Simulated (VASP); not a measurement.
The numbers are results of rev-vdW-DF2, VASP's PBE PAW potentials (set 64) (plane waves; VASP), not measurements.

VASP input:

**POSCAR**
```
Mg3Sb2
1
    2.2881175715    -3.9631360480     0.0000000000
    2.2881175715     3.9631360480     0.0000000000
    0.0000000000     0.0000000000     7.2385690066
Mg Sb
3 2
Direct
  0.0000000000   0.0000000000   0.0000000000
  0.3333330000   0.6666670000   0.6326457075
  0.6666670000   0.3333330000   0.3673542925
  0.3333330000   0.6666670000   0.2254545519
  0.6666670000   0.3333330000   0.7745454481
```

### INCAR
```
AGGAC = 0.0
ALGO = Normal
EDIFF = 1E-7
EDIFFG = -0.01
ENCUT = 520
GGA = MK
IBRION = 2
ISIF = 4
ISMEAR = 0
LASPH = .TRUE.
LCHARG = .FALSE.
LMAXMIX = 4
LREAL = .FALSE.
LUSE_VDW = .TRUE.
LWAVE = .FALSE.
NELM = 100
NSW = 30
PARAM1 = 0.1234568
PARAM2 = 0.7114
PREC = Accurate
SIGMA = 0.05
SYSTEM = Mg3Sb2
ZAB_VDW = -1.8867
```

**KPOINTS**
```
Automatic
0
Gamma
6 6 3
```

POTCAR, in this order: Mg Sb (PBE.64 set). Program: vasp_std.

Question: Estimate the energy per atom (σ→0).

Answer: 
- energy per atom (σ→0): -146.9 kJ/mol of atoms

OSZICAR:
```
...
DAV:   3    -0.761446378838E+01   -0.51152E-07   -0.24323E-07   376   0.404E-03
   5 F= -.76144638E+01 E0= -.76144619E+01  d E =-.504532E-04
       N       E                     dE             d eps       ncg     rms          rms(c)
DAV:   1    -0.761449551795E+01   -0.31781E-04   -0.30150E-04   408   0.123E-01    0.424E-03
DAV:   2    -0.761449675184E+01   -0.12339E-05   -0.12152E-05   492   0.239E-02    0.188E-03
DAV:   3    -0.761449685422E+01   -0.10238E-06   -0.33578E-07   440   0.458E-03    0.104E-03
DAV:   4    -0.761449690992E+01   -0.55702E-07   -0.50634E-08   232   0.167E-03
   6 F= -.76144969E+01 E0= -.76144953E+01  d E =-.835747E-04
```

The compound is Mg3Sb2 in the a-la2o3 structure. This run relaxes it. Symmetry was kept, so distortions that lower it aren't found.
